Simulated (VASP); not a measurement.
Wanted: the native input for a VASP 6.6.1 run.

```
Task                   : single point
Functional             : PBE
Potentials or basis    : VASP PAW PBE potentials, release 64 (Al, Zn)
Cutoff                 : 520 eV
k mesh                 : 6 × 6 × 1
Occupations            : gaussian, width 0.1 eV
Spin                   : no spin polarisation
Dipole correction      : yes
Further INCAR settings : ALGO = Fast; EDIFF = 1e-06; NBANDS = 14
```

The structure of AlZn lies in POSCAR:

```
AlZn
1.0
    2.6298542181     -2.6298542181      0.0000000000
    2.6298542181      2.6298542181      0.0000000000
    0.0000000000      0.0000000000     23.8000000000
Al Zn
1 1
Direct
    0.0000000000      0.5000000000      0.2941176471
    0.5000000000      0.0000000000      0.2941176471
```

The cell was built by a generator and needn't be a form met in nature.

The input as run:

INCAR

```
PREC = Accurate
ENCUT = 520
EDIFF = 1E-6
ISMEAR = 0
SIGMA = 0.1
LREAL = F
LASPH = T
NELM = 100
ALGO = Fast
ISIF = 2
LWAVE = F
LCHARG = F
LDIPOL = T
IDIPOL = 3
DIPOL = 0.5 0.5 0.294
GGA = PE
NBANDS = 14
```

KPOINTS

```
regular mesh
0
Gamma
  6 6 1
```

Potentials or basis: VASP PAW PBE potentials, release 64 (Al, Zn).

The run is started by

```console
$ cat potpaw_PBE.64/Al/POTCAR potpaw_PBE.64/Zn/POTCAR > POTCAR
$ mpirun -np 1 vasp_std > vasp.out
```

It gave:

```yaml
Band_gap_on_the_k_mesh: none (metal or under the smearing width)
```

It took 48 s on 1 thread of Intel(R) Xeon(R) 6975P-C (Granite Rapids), on a shared host, peak memory 0.35 GiB.
